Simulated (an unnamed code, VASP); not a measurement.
# SrB4: VASP beside the unnamed code

One calculation is typed for both programs; each brings its own data sets. How far apart do they land? The cell is generated by rule, not measured, and may not be a known phase. The cell is taken from a series of runs on this material, whose earlier steps may have relaxed, scaled, displaced or heated it; both programs get it as it stands.

Program: the unnamed code. Level of theory: plane waves, with VASP 6.6.1 beside it; PBEsol. Results are calculated unless marked as measured.

The structure was built from a prototype and need not be the compound's stable phase.

## (1) Set-up

The structure is tetragonal, space group I4/mmm (No. 139). Conventional cell: a = 3.146 Å, b = 3.146 Å, c = 10.522 Å, α = 90.00°, β = 90.00°, γ = 90.00°. Sr has 16 B at 2.83 to 3.06 Å and 4 Sr at 3.15 Å nearest. B has 8 B at 1.80 to 2.22 Å and 4 Sr at 3.06 Å nearest. B has 8 B at 1.80 to 2.84 Å and 4 Sr at 2.83 Å nearest. Farther neighbours are not listed.

## (2) the unnamed code: zone-centre phonons, PBEsol

The unnamed code runs on its default PAW (the set named soft_2) files.

Second derivatives magnify differences that forces hide, and they need a tight electronic threshold.

The input, input.yaml:

```yaml
crystal:
  lattice:
    - [-1.5728358157, 1.5728358157, 5.2610765084]
    - [1.5728358157, -1.5728358157, 5.2610765084]
    - [1.5728358157, 1.5728358157, -5.2610765084]
  atoms:
    - { symbol: Sr, position: [0.0, 0.0, 0.0] }
    - { symbol: B, position: [0.25, 0.75, 0.5] }
    - { symbol: B, position: [0.75, 0.25, 0.5] }
    - { symbol: B, position: [0.3339941831, 0.3339941831, 0.0] }
    - { symbol: B, position: [0.6660058169, 0.6660058169, 0.0] }
kpoints:
  mp_grid: { grid: [16, 16, 16] }
hamiltonian:
  xc: pbesol
scf:
  occupations: { method: methfessel_paxton, width: 0.2 }
output:
  eigenvalues: true
phonons:
  method: dfpt
```

On the command line:

```console
dft run input.yaml --threads 8 --pin off --max-ram 14336MiB --backend cpu --events-out ev --progress --plain --runs-dir out
```

Numbers of over 12 decimals in the logs are rounded to 6 here.

What it wrote:

```text
zone centre: on kpoints.mp_grid the ground state, and the responses unless they are solved on pairs of k-points, stand on 621 of the mesh's 4096 k-points, reduced under 4 symmetry operations, with k and −k counted as one. Each operation leaves every solved displacement unchanged or reverses it
Engine: dft, aarch64-unknown-linux-gnu
Pseudopotentials: kind: paw
Pseudopotential: Sr, paw, valence charge 10, recommended cutoff 420 eV (normal), Sr.paw
Pseudopotential: B, paw, valence charge 3, recommended cutoff 420 eV (normal), B.paw
Functional definition: PBEsol
  exchange = pbesol_x
  correlation = pbesol_c
Crystal: 5 atoms, lattice volume = 52.060 Å³
Basis set: ecut = 420 eV, 1037 PW (Γ), exchange–correlation on 80×80×80 points (8 copies of the dense FFT grid, shifted against one another)
Bands: 16, of which v1, the nominal top of the filled ones, is band 11 counted from 1 (10 counted from 0)
Symmetry: 16 space group operations
k-points: 621 of 4096 (irreducible under 4 space group operations, time reversal used)
Non-local potential: Sr, projectors of the file, l = 0: 3, l = 1: 2, l = 2: 2
Non-local potential: B, projectors of the file, l = 0: 2, l = 1: 2, l = 2: 1
PAW form: soft (Blöchl's): semilocal exchange-correlation on the pseudo side does not see the compensation charge
PAW frozen core: Sr, regenerated for the run's functional, and the local potential with it (the file was generated under x = pbe(κ = 0.804, μ = 0.219515), c = pbe(β = 0.066725))
PAW frozen core: B, regenerated for the run's functional, and the local potential with it (the file was generated under x = pbe(κ = 0.804, μ = 0.219515), c = pbe(β = 0.066725))
PAW one-centre angular grid: Sr, 110 points (default); XC on 64 Gauss nodes
PAW one-centre angular grid: B, 110 points (default); XC on 64 Gauss nodes
Initial density: superposition of atomic densities (neutral atoms: chi_scale 0, normalization atom), corrected by the library's trained network
Initial wavefunctions: pseudopotential atomic-orbital guess
Functional: x = pbesol(κ = 0.804, μ = 0.123457), c = pbesol(β = 0.046)
SCF iter   1: F=—  HF=-4101.566258 eV  |F-HF|=—  |Δ(HF+E_count)|=         —  Δρ=5.47e-3  dr2=1.52e-2  ethr=1.77e-3  ⟨swp⟩=7.1  Hψ=66911  notcnv=0
preconditioner: auto → Kerker (q_TF=auto, 2.363 Å⁻¹)  [metal: Δε(μ)=0.002 eV  Ē_g=12.641 eV  σ=0.200 eV  W_gap=0.01  n_scr=10 (ndim 8)  ℏωp=23.0 eV  f_vac=0.000  D(μ)=2.05/eV (n_scr^D=12)]
SCF iter   2: F=—  HF=-4101.564065 eV  |F-HF|=—  |Δ(HF+E_count)|=   2.19e-3  S|Δr|=    0.00e0  Δρ=3.13e-3  dr2=5.87e-3  ethr=6.90e-5  ⟨swp⟩=2.4  Hψ=19952  notcnv=0
SCF iter   3: F=—  HF=-4101.562783 eV  |F-HF|=—  |Δ(HF+E_count)|=   1.28e-3  S|Δr|=    0.00e0  Δρ=4.41e-4  dr2=7.80e-5  ethr=2.67e-5  ⟨swp⟩=2.4  Hψ=13961  notcnv=0
SCF iter   4: F=—  HF=-4101.562796 eV  |F-HF|=—  |Δ(HF+E_count)|=   1.32e-5  S|Δr|=    0.00e0  Δρ=1.67e-4  dr2=1.16e-5  ethr=3.55e-7  ⟨swp⟩=2.1  Hψ=14375  notcnv=0
SCF iter   5: F=—  HF=-4101.562799 eV  |F-HF|=—  |Δ(HF+E_count)|=   3.00e-6  S|Δr|=    0.00e0  Δρ=2.44e-5  dr2=3.08e-7  ethr=5.29e-8  ⟨swp⟩=2.6  Hψ=16105  notcnv=0
SCF iter   6: F=—  HF=-4101.562798 eV  |F-HF|=—  |Δ(HF+E_count)|=   1.33e-6  S|Δr|=    0.00e0  Δρ=5.95e-6  dr2=1.97e-8  ethr=1.40e-9  ⟨swp⟩=2.4  Hψ=16189  notcnv=0
SCF iter   7: F=—  HF=-4101.562798 eV  |F-HF|=—  |Δ(HF+E_count)|=   3.69e-9  S|Δr|=    0.00e0  Δρ=9.94e-7  dr2=8.03e-10  ethr=8.94e-11  ⟨swp⟩=2.7  Hψ=16819  notcnv=0
SCF iter   8: F=—  HF=-4101.562798 eV  |F-HF|=—  |Δ(HF+E_count)|=  3.64e-12  S|Δr|=    0.00e0  Δρ=2.33e-7  dr2=5.43e-11  ethr=3.65e-12  ⟨swp⟩=2.6  Hψ=16778  notcnv=0
SCF iter   9: F=-4101.562798 eV  HF=-4101.562798 eV  |F-HF|=1.09e-11  |Δ(HF+E_count)|=    0.00e0  S|Δr|=    0.00e0  Δρ=6.52e-8  dr2=9.97e-12  ethr=1.00e-12  ⟨swp⟩=7.0  Hψ=48662  notcnv=0
the search or the solves at the SCF's close seem to have found levels that the self-consistency loop had missed (the run counts 1). By its estimate they hold under 1e-12 electrons; where the run keeps them, the occupations were computed again with them
SCF 1 converged in 9 iterations: F = -4101.562798 eV  dr2 = 9.97e-12
  greatest PAW one-centre occupation: 0.987 electrons in one spin orbital (limit 2), on the Sr atom at site 0 (counted from 0), in its partial waves of l = 0
DFPT response loops at Γ: preconditioner auto → Kerker (q_TF=auto, 2.363 Å⁻¹) (partly filled bands, converged f_vac=0.000); β = 1.00, the filter's whole step (`scf.mixing.beta` (0.50) is not read by the response loops under this deck's `scf.mixing.preconditioner`; to damp them name `kerker` or `kerker_dos`, under which they read `scf.mixing.beta`, and type it under 1.00, their step now; both keys bind the ground state too); Broyden in place of MSR1
SCF converged after 9 iterations
Stability not checked: this state was not tested for a lower state beside it, because cold or Methfessel-Paxton smearing, or corrected tetrahedra, fill the levels in a way that the test cannot read (fill_not_monotonic; see scf.lower_state_search)
Free energy (F): -4101.562798 eV
Harris-Foulkes:  -4101.562798 eV  (|F-HF|=1.09e-11)
Internal energy: -4101.561867 eV  (E = F + TS)
E sigma→0 (E₀):  -4101.562565 eV
Entropy (-TS):   -0.000930 eV (-0.186 meV/atom)
Fermi energy:    11.236916 eV
--- Per-component energies (eV) ---
  E_band       = -2.358244
  E_kinetic    = 441.971197
  E_local      = -563.998318  (includes V_loc(G=0)·N_el)
  E_nonlocal   = 248.815184
  E_hartree    = 119.302770
  E_xc         = -300.927321
  E_vxc        = -315.827393  (∫ρ·V_xc dr)
  E_paw        = -2945.986565  (= ΣΔE_a)
  E_vpaw       = -51.924453  (= ΣTr[D̂ρ^β])
  E_aug_tail   = -0.000014  (compensation charges beyond the density's cutoff)
  E_ewald      = -1100.931991
  E_core_change = 0.193191  (= ΣΔE_core)
  E_smearing   = -0.000930  (= −TS)
  E_closure    = 0.000000  (closes the sum)
  Σ components = -4101.562798   (vs F -4101.562798, Δ=0.00e0)
--- Band table (eV; the first three rows and the last of 621) ---
  k-point 0: bands = [... 7 lower, 6.0054, 7.3542, 11.8692, 11.8718, 12.5150, 12.9726, 12.9726, 15.4009, ... 1 higher]
  k-point 1: bands = [... 7 lower, 5.8867, 7.5343, 11.4801, 12.2398, 12.5913, 12.7185, 13.3641, 15.5361, ... 1 higher]
  k-point 2: bands = [... 7 lower, 5.6767, 8.0071, 10.7789, 11.6044, 13.0638, 13.1954, 14.1425, 15.8621, ... 1 higher]
  k-point 620: bands = [... 7 lower, 6.1467, 10.2392, 10.8688, 10.9749, 12.0865, 12.5131, 12.5131, 14.2898, ... 1 higher]
--- Phonons (Γ-DFPT): 6 representative perturbations + reference, on 621 of 4096 k-points (Σ response iterations 18) ---
  k mesh reduced under 4 symmetry operations, with k and −k counted as one. Each operation leaves every solved displacement unchanged or reverses it
  ASR residual: 2.269e-5 → 0.000e0 eV/Å²; symmetrization residual: 8.380e-7 eV/Å²
  ASR residual per site (eV/Å²): 2.27e-5 1.12e-5 1.12e-5 2.76e-6 2.76e-6
  Γ frequencies (cm⁻¹): -449.69 -449.69 0.00 0.00 0.00 212.24 230.80 230.80 254.97 596.42 634.60 667.47 667.47 747.59 747.59
  non-analytic LO–TO correction: not included (Born effective charges unavailable; polar crystals: no LO–TO splitting at Γ)
```

The job ended after 72 s (8 threads of Arm Neoverse V1, shared host; peak memory 1.9 GiB).

## (3) VASP: zone-centre phonons, PBEsol

The same cell, functional, mesh and smearing now go to VASP, with its own data sets.

Lines of VASP's logs that name or quote its potential files are left out.

The input, INCAR:

```
SYSTEM = SrB4
PREC = Accurate
ENCUT = 500
EDIFF = 1E-08
NELM = 120
ISMEAR = 1
SIGMA = 0.2
LREAL = .FALSE.
ALGO = Normal
GGA = PS
NBANDS = 17
LORBIT = 11
LWAVE = .FALSE.
LCHARG = .FALSE.
ISIF = 2
IBRION = 8
LASPH = .TRUE.
GGA_COMPAT = .FALSE.
KPAR = 2
```

The input, POSCAR:

```
SrB4
1.0
   -1.5728358157      1.5728358157      5.2610765084
    1.5728358157     -1.5728358157      5.2610765084
    1.5728358157      1.5728358157     -5.2610765084
Sr B
1 4
Direct
    0.0000000000      0.0000000000      0.0000000000
    0.2500000000      0.7500000000      0.5000000000
    0.7500000000      0.2500000000      0.5000000000
    0.3339941831      0.3339941831      0.0000000000
    0.6660058169      0.6660058169      0.0000000000
```

The input, KPOINTS:

```
Automatic mesh
0
Gamma
16 16 16
0 0 0
```

The projector-augmented-wave data sets are Sr_sv and B (PBE family, release 64).

On the command line:

```console
mpirun -np 2 vasp_std
```

What it wrote:

```text
[banner, memory and clock lines left out]
running    2 mpi-ranks, on    1 nodes
 distrk:  each k-point on    1 cores,    2 groups
 distr:  one band on    1 cores,    1 groups

 POSCAR found type information on POSCAR SrB
 POSCAR found :  2 types and       5 ions
|                                                                             |
|               ----> ADVICE to this user running VASP <----                  |
|                                                                             |
|     You enforced a specific xc type in the INCAR file but a different       |
|     [... a line on the potential file left out ...]
|     I HOPE YOU KNOW WHAT YOU ARE DOING!                                     |
|                                                                             |

 LDA part: xc-table for (Slater+PW92), standard interpolation
 POSCAR, INCAR and KPOINTS ok, starting setup
 FFT: planning ... GRIDC
 FFT: planning ... GRID_SOFT
 FFT: planning ... GRID
 WAVECAR not read
 entering main loop
       N       E                     dE             d eps       ncg     rms          rms(c)
DAV:   1     0.638515669082E+02    0.63852E+02   -0.10906E+04 11866   0.119E+03
DAV:   2    -0.264583077348E+02   -0.90310E+02   -0.88478E+02 15546   0.226E+02
DAV:   3    -0.295338379382E+02   -0.30755E+01   -0.30354E+01 18774   0.354E+01
DAV:   4    -0.295805696274E+02   -0.46732E-01   -0.46712E-01 16199   0.370E+00
DAV:   5    -0.295813142897E+02   -0.74466E-03   -0.74462E-03 18285   0.348E-01    0.229E+01
DAV:   6    -0.287658889378E+02    0.81543E+00   -0.15908E+00 14452   0.624E+00    0.167E+01
DAV:   7    -0.286868843549E+02    0.79005E-01   -0.13868E+00 16297   0.576E+00    0.299E+00
DAV:   8    -0.286424753200E+02    0.44409E-01   -0.48926E-01 14580   0.327E+00    0.609E-01
DAV:   9    -0.286396445065E+02    0.28308E-02   -0.48404E-02 15080   0.102E+00    0.368E-01
DAV:  10    -0.286387099283E+02    0.93458E-03   -0.43274E-03 14949   0.333E-01    0.748E-02
DAV:  11    -0.286387196105E+02   -0.96822E-05   -0.32326E-04 17190   0.104E-01    0.587E-02
DAV:  12    -0.286387169576E+02    0.26529E-05   -0.13298E-05 14348   0.238E-02    0.437E-02
DAV:  13    -0.286387121633E+02    0.47943E-05   -0.11644E-05 14775   0.197E-02    0.151E-02
DAV:  14    -0.286387114740E+02    0.68931E-06   -0.51334E-06 16053   0.105E-02    0.815E-03
DAV:  15    -0.286387115810E+02   -0.10696E-06   -0.25469E-07 14835   0.344E-03    0.369E-03
DAV:  16    -0.286387116807E+02   -0.99755E-07   -0.91503E-08 19193   0.185E-03    0.107E-03
DAV:  17    -0.286387116340E+02    0.46754E-07   -0.92067E-09  8908   0.652E-04    0.210E-04
DAV:  18    -0.286387116225E+02    0.11466E-07   -0.90524E-10  6830   0.231E-04    0.126E-04
DAV:  19    -0.286387116197E+02    0.28645E-08   -0.14376E-10  6731   0.749E-05
   1 F= -.28638712E+02 E0= -.28638376E+02  d E =-.100828E-02
 Linear response reoptimize wavefunctions to high precision
DAV:   1    -0.286387116209E+02   -0.12346E-08   -0.13240E-10  6891   0.662E-05
DAV:   2    -0.286387116209E+02    0.31832E-10   -0.23121E-11  6673   0.283E-05
 Linear response DOF=           6
 Linear response progress:
  Degree of freedom:   1/  6
       N       E                     dE             d eps       ncg     rms          rms(c)
RMM:   1    -0.268322350372E+00   -0.26832E+00    0.72564E-01 35332   0.392E+00
RMM:   2    -0.265471652645E+00    0.28507E-02   -0.38595E-02 35522   0.787E-01    0.250E-01
RMM:   3    -0.266126821210E+00   -0.65517E-03   -0.37308E-03 44300   0.261E-01    0.196E-01
RMM:   4    -0.265976580024E+00    0.15024E-03   -0.53415E-04 45918   0.121E-01    0.619E-02
RMM:   5    -0.266201938262E+00   -0.22536E-03   -0.79390E-05 49005   0.360E-02    0.232E-02
RMM:   6    -0.266271085317E+00   -0.69147E-04   -0.10926E-05 50154   0.130E-02    0.404E-03
RMM:   7    -0.266255333880E+00    0.15751E-04   -0.64708E-06 51221   0.553E-03    0.171E-03
RMM:   8    -0.266246880335E+00    0.84535E-05   -0.80211E-06 51119   0.276E-03    0.671E-04
RMM:   9    -0.266242686186E+00    0.41941E-05   -0.14642E-05 54407   0.135E-03    0.488E-04
RMM:  10    -0.266244894886E+00   -0.22087E-05   -0.17591E-06 53137   0.726E-04    0.115E-04
RMM:  11    -0.266243959228E+00    0.93566E-06   -0.21405E-06 54564   0.440E-04    0.423E-05
RMM:  12    -0.266244074507E+00   -0.11528E-06   -0.66879E-08 56018   0.304E-04    0.255E-05
RMM:  13    -0.266244102273E+00   -0.27766E-07   -0.12302E-07 55155   0.228E-04    0.278E-05
RMM:  14    -0.266244144258E+00   -0.41985E-07    0.15551E-07 52316   0.198E-04    0.348E-05
RMM:  15    -0.266244056130E+00    0.88128E-07    0.99586E-08 52991   0.179E-04    0.243E-05
RMM:  16    -0.266244061701E+00   -0.55704E-08    0.20439E-07 52155   0.168E-04    0.239E-05
RMM:  17    -0.266244028927E+00    0.32774E-07    0.23684E-07 48665   0.163E-04    0.193E-05
RMM:  18    -0.266243972853E+00    0.56074E-07    0.24900E-07 48697   0.161E-04    0.968E-06
RMM:  19    -0.266243963465E+00    0.93875E-08    0.25504E-07 46741   0.158E-04    0.662E-06
RMM:  20    -0.266243960064E+00    0.34015E-08    0.25891E-07 43846   0.157E-04    0.434E-06
RMM:  21    -0.266243952535E+00    0.75290E-08    0.25821E-07 43543   0.156E-04    0.175E-06
RMM:  22    -0.266243947514E+00    0.50207E-08    0.25637E-07 40482   0.156E-04    0.280E-07
[...]
RMM:   6    -0.334232071996E+00   -0.10223E-03   -0.34187E-05 25791   0.259E-02    0.847E-03
RMM:   7    -0.334242348998E+00   -0.10277E-04   -0.65140E-06 28849   0.975E-03    0.530E-03
RMM:   8    -0.334224386960E+00    0.17962E-04   -0.51699E-07 28835   0.429E-03    0.219E-03
RMM:   9    -0.334220632967E+00    0.37540E-05    0.12557E-05 27662   0.244E-03    0.136E-04
RMM:  10    -0.334221219218E+00   -0.58625E-06    0.78478E-06 30845   0.115E-03    0.107E-04
RMM:  11    -0.334221306718E+00   -0.87500E-07    0.71401E-06 29998   0.648E-04    0.130E-04
RMM:  12    -0.334221123780E+00    0.18294E-06    0.33336E-06 30496   0.410E-04    0.116E-04
 first order change of Fermi-energy  -0.13367E-02
 force on displaced ion       1 direction 3 :   0.000   0.000  -5.197
 Linear response progress:
  Degree of freedom:   3/  6
       N       E                     dE             d eps       ncg     rms          rms(c)
RMM:   1    -0.427839396282E-01   -0.42784E-01    0.46831E-02 87261   0.107E+00
RMM:   2    -0.420306540669E-01    0.75329E-03   -0.29285E-03 65367   0.259E-01    0.159E-01
RMM:   3    -0.419621974221E-01    0.68457E-04   -0.63456E-04 66210   0.111E-01    0.819E-02
RMM:   4    -0.423948423545E-01   -0.43264E-03   -0.38309E-04 67973   0.846E-02    0.125E-02
RMM:   5    -0.423842277581E-01    0.10615E-04   -0.31028E-05 76166   0.216E-02    0.268E-03
RMM:   6    -0.423935045704E-01   -0.92768E-05   -0.54707E-06 86619   0.680E-03    0.874E-04
RMM:   7    -0.423875158557E-01    0.59887E-05   -0.71021E-07 89075   0.256E-03    0.243E-04
RMM:   8    -0.423887172796E-01   -0.12014E-05   -0.14539E-07 93469   0.102E-03    0.103E-04
RMM:   9    -0.423883583364E-01    0.35894E-06   -0.22507E-08 95959   0.446E-04    0.375E-05
RMM:  10    -0.423883273855E-01    0.30951E-07   -0.30121E-08 98588   0.214E-04    0.126E-05
RMM:  11    -0.423883795668E-01   -0.52181E-07   -0.31814E-08 99414   0.119E-04    0.420E-06
RMM:  12    -0.423883509691E-01    0.28598E-07   -0.40377E-08 99147   0.807E-05    0.108E-06
RMM:  13    -0.423883524696E-01   -0.15004E-08   -0.40198E-08 95495   0.650E-05    0.673E-07
 first order change of Fermi-energy  -0.53789E-05
 force on displaced ion       2 direction 1 :  -6.205   0.000  -0.001
 Linear response progress:
  Degree of freedom:   4/  6
       N       E                     dE             d eps       ncg     rms          rms(c)
RMM:   1    -0.500818070398E-01   -0.50082E-01    0.19657E-02 51309   0.108E+00
RMM:   2    -0.470614827033E-01    0.30203E-02   -0.32271E-03 37528   0.280E-01    0.189E-01
RMM:   3    -0.470078333571E-01    0.53649E-04   -0.99145E-04 39173   0.130E-01    0.942E-02
RMM:   4    -0.472570254048E-01   -0.24919E-03   -0.16784E-04 41514   0.613E-02    0.445E-02
RMM:   5    -0.474771334455E-01   -0.22011E-03   -0.53496E-05 42551   0.327E-02    0.123E-02
RMM:   6    -0.474454541511E-01    0.31679E-04   -0.95542E-06 46922   0.118E-02    0.103E-03
RMM:   7    -0.474487790831E-01   -0.33249E-05   -0.16676E-06 49984   0.409E-03    0.525E-04
RMM:   8    -0.474471800091E-01    0.15991E-05    0.21663E-07 51931   0.158E-03    0.268E-04
RMM:   9    -0.474483537805E-01   -0.11738E-05   -0.22739E-07 52660   0.702E-04    0.781E-05
RMM:  10    -0.474481283509E-01    0.22543E-06    0.10418E-07 54950   0.340E-04    0.270E-05
RMM:  11    -0.474481250949E-01    0.32560E-08   -0.12313E-07 56733   0.174E-04    0.134E-05
RMM:  12    -0.474481103030E-01    0.14792E-07    0.39471E-08 55334   0.105E-04    0.427E-06
RMM:  13    -0.474480983812E-01    0.11922E-07   -0.24379E-08 55730   0.777E-05    0.186E-06
RMM:  14    -0.474481009048E-01   -0.25236E-08    0.78886E-09 53395   0.656E-05    0.966E-07
 first order change of Fermi-energy  -0.13033E-03
 force on displaced ion       2 direction 3 :  -0.000   0.000  -6.128
 Linear response progress:
  Degree of freedom:   5/  6
       N       E                     dE             d eps       ncg     rms          rms(c)
RMM:   1    -0.469118946574E-01   -0.46912E-01    0.65909E-03 90097   0.107E+00
RMM:   2    -0.449363788796E-01    0.19755E-02   -0.24715E-03 68434   0.249E-01    0.218E-01
RMM:   3    -0.447584192758E-01    0.17796E-03   -0.90811E-04 66478   0.137E-01    0.112E-01
RMM:   4    -0.453605924992E-01   -0.60217E-03   -0.67576E-04 66227   0.112E-01    0.184E-02
RMM:   5    -0.453275521059E-01    0.33040E-04   -0.46028E-05 75878   0.297E-02    0.400E-03
RMM:   6    -0.453527709390E-01   -0.25219E-04   -0.93482E-06 83052   0.987E-03    0.245E-03
RMM:   7    -0.453395019973E-01    0.13269E-04   -0.13566E-06 84828   0.428E-03    0.101E-03
RMM:   8    -0.453477232759E-01   -0.82213E-05   -0.11716E-07 86750   0.208E-03    0.473E-04
RMM:   9    -0.453469965368E-01    0.72674E-06    0.25102E-08 93285   0.896E-04    0.965E-05
RMM:  10    -0.453467205058E-01    0.27603E-06   -0.38162E-08 97355   0.392E-04    0.284E-05
RMM:  11    -0.453467106350E-01    0.98709E-08    0.52424E-08 97405   0.185E-04    0.912E-06
 first order change of Fermi-energy   0.21616E-05
 force on displaced ion       4 direction 1 : -10.674  -0.000   0.002
 Linear response progress:
  Degree of freedom:   6/  6
       N       E                     dE             d eps       ncg     rms          rms(c)
RMM:   1    -0.482815147891E-01   -0.48282E-01   -0.11356E-02 28155   0.943E-01
RMM:   2    -0.462645648411E-01    0.20169E-02   -0.19252E-03 22234   0.217E-01    0.474E-01
RMM:   3    -0.461626082638E-01    0.10196E-03   -0.16344E-03 21214   0.166E-01    0.151E-01
RMM:   4    -0.464389390069E-01   -0.27633E-03   -0.34566E-04 23074   0.771E-02    0.382E-02
RMM:   5    -0.464998057220E-01   -0.60867E-04   -0.49461E-05 25376   0.275E-02    0.207E-02
RMM:   6    -0.465287252438E-01   -0.28920E-04   -0.83227E-06 26242   0.120E-02    0.940E-03
RMM:   7    -0.465283299852E-01    0.39526E-06   -0.17586E-06 27031   0.510E-03    0.155E-03
RMM:   8    -0.465215153283E-01    0.68147E-05   -0.35521E-07 28412   0.236E-03    0.645E-04
RMM:   9    -0.465216903441E-01   -0.17502E-06   -0.25893E-07 29020   0.110E-03    0.532E-04
RMM:  10    -0.465215432674E-01    0.14708E-06   -0.25460E-07 29979   0.509E-04    0.143E-04
RMM:  11    -0.465216837450E-01   -0.14048E-06    0.23727E-08 30601   0.262E-04    0.399E-05
RMM:  12    -0.465217500137E-01   -0.66269E-07   -0.40395E-08 31277   0.135E-04    0.197E-05
RMM:  13    -0.465217477001E-01    0.23137E-08   -0.11340E-08 30255   0.905E-05    0.719E-06
 first order change of Fermi-energy  -0.43555E+00
 force on displaced ion       4 direction 3 :   0.000   0.000 -10.980
 Linear response finished
```

(Continued in part 2 of 2.)

[Lines on the potential files, build, host, timing and source positions are cut from VASP's logs without a mark.]

[Logs are printed without paths, hosts, clocks, repeated set-up lines and the standing remarks that a program may print on its own settings, such as how far it seeks lower states.]

[Hosts, paths, dates, database ids (printed as entryN), source tags and the programs' standing remarks are cut or masked in the printed files.]

[VASP runs that did not converge can be left out without a line of their own.]
